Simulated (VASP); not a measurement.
Input:

```yaml
crystal:
  lattice:
    - [0.00000, 2.44836, 2.44836]
    - [2.44836, 0.00000, 2.44836]
    - [2.44836, 2.44836, 0.00000]
  atoms:
    - { symbol: Y, position: [0.98833, 0.00954, 0.99768] }
    - { symbol: N, position: [0.51167, 0.49046, 0.50232] }
```

Computed with revPBE GGA, VASP's PBE PAW potentials (set 64) (plane waves; VASP). Numerical set-up: 400 eV cut-off, 12×12×12 Γ-centred mesh, Fermi-Dirac smearing of 0.10 eV, potentials Y_sv N.

At this cut-off the stress carries a Pulay error, which pulls relaxed volumes low.

### Question
Which forces act on the atoms, in eV/Å?

### Answer

```csv
atom,Fx,Fy,Fz
Y1,-0.061,0.134,0.017
N2,0.061,-0.134,-0.017
```

### Question
Give the stress tensor in GPa (positive for a compressed cell).

### Answer

```
 0.74   0.07   0.01
 0.07   1.42  -0.02
 0.01  -0.02   0.51
```
The pressure is its mean diagonal, 0.89 GPa.

The structure comes from a computed database's YN entry; how it stands against other phases isn't given here. The cell was not relaxed at this level, atoms are displaced from their ideal sites.
